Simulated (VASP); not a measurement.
Crystal: CsRu2.

```
Cs Ru
1.0
     4.98412    0.00000    0.00000
     0.00000    4.98412    0.00000
     0.00000    0.00000    3.06465
Cs Ru
1 2
Cartesian
  0.0000 0.0000 0.0000
  2.4921 0.0000 1.5323
  0.0000 2.4921 1.5323
```

The cell was built by a generator and needn't be a form met in nature.

| Property | Result |
| --- | --- |
| Program | VASP 6.6.1 |
| Task | relaxation of cell and atoms |
| Functional | PBE |
| Potentials or basis | VASP PAW PBE potentials, release 64 (Cs_sv, Ru_pv) |
| Cutoff | 600 eV |
| k mesh | 6 × 6 × 9 |
| Occupations | methfessel-paxton, width 0.1 eV |
| Spin | no spin polarisation |

At the start: pressure -4.8 GPa; volume 25.38 Å³/atom.

Where does the relaxation end?

Over 33 steps the energy falls by 1595.2 meV/atom and the volume is 23.13 Å³/atom (-8.9 %); space group P4/mmm (No. 123, to 0.05 Å).

Step by step:
| step | energy change (eV) | largest force (eV/Å) | pressure (GPa) | volume (Å³) |
| --- | --- | --- | --- | --- |
| 1 | 0.0000 | 0.0000 | -4.84 | 76.13 |
| 2 | -0.2706 | 0.0000 | -0.32 | 67.94 |
| 3 | -0.3031 | 0.0000 | 2.75 | 64.98 |
| 4 | -0.4687 | 0.0000 | 2.93 | 63.68 |
| 5 | -0.6211 | 0.0000 | 5.69 | 61.68 |
| 6 | -1.2352 | 0.0000 | 18.31 | 56.45 |
| 7 | 3.5128 | 0.0000 | 149.94 | 42.55 |
| 8 | -1.3676 | 0.0000 | 30.01 | 53.57 |
| 9 | -0.5210 | 0.0000 | 66.87 | 48.40 |
| 10 | -1.0067 | 0.0000 | 51.63 | 50.12 |
| 11 | -1.0193 | 0.0000 | 51.91 | 50.12 |
| 12 | -1.0543 | 0.0000 | 52.82 | 50.10 |
| 13 | -1.1142 | 0.0000 | 55.11 | 50.04 |
| 14 | -1.1968 | 0.0000 | 59.62 | 49.87 |
| 15 | -1.1189 | 0.0000 | 71.82 | 49.31 |
| 16 | -1.2909 | 0.0000 | 70.67 | 49.72 |
| 17 | -1.6528 | 0.0000 | 69.40 | 50.89 |
| 18 | -1.4894 | 0.0000 | 66.90 | 52.94 |
| 19 | -1.7479 | 0.0000 | 68.16 | 51.89 |
| 20 | -2.1886 | 0.0000 | 60.77 | 52.98 |
| 21 | -3.2587 | 0.0000 | 41.59 | 56.32 |
| 22 | -4.4477 | 0.0000 | 13.69 | 63.43 |
| 23 | -4.0400 | 0.0000 | -17.83 | 79.39 |
| 24 | -4.6667 | 0.0000 | -1.53 | 69.39 |
| 25 | -4.6690 | 0.0000 | -0.35 | 68.86 |
| 26 | -4.7045 | 0.0000 | 0.08 | 68.76 |
| 27 | -4.7686 | 0.0000 | 1.39 | 68.46 |
| 28 | -4.7234 | 0.0000 | 3.54 | 67.78 |
| 29 | -4.7779 | 0.0000 | 2.19 | 68.25 |
| 30 | -4.7781 | 0.0000 | 2.08 | 68.27 |
| 31 | -4.7822 | 0.0000 | 1.39 | 68.64 |
| 32 | -4.7848 | 0.0000 | -0.65 | 69.74 |
| 33 | -4.7855 | 0.0000 | 0.02 | 69.39 |

Final structure:
```
Cs Ru
1.0
     3.51830    0.00000    0.00000
     0.00000    3.51830    0.00000
     0.00000    0.00000    5.60544
Cs Ru
1 2
Direct
  0.00000 0.00000 0.00000
  0.50000 0.00000 0.50000
  0.00000 0.50000 0.50000
```

Timing: the PBE cell relaxation behind this (3 atoms in its input) took 15 min of wall time on one MPI rank of Intel Xeon 6975P-C (Granite Rapids). Launch command: `mpirun -np 1 vasp_std > vasp.out`. The host was shared, so the time is rough.
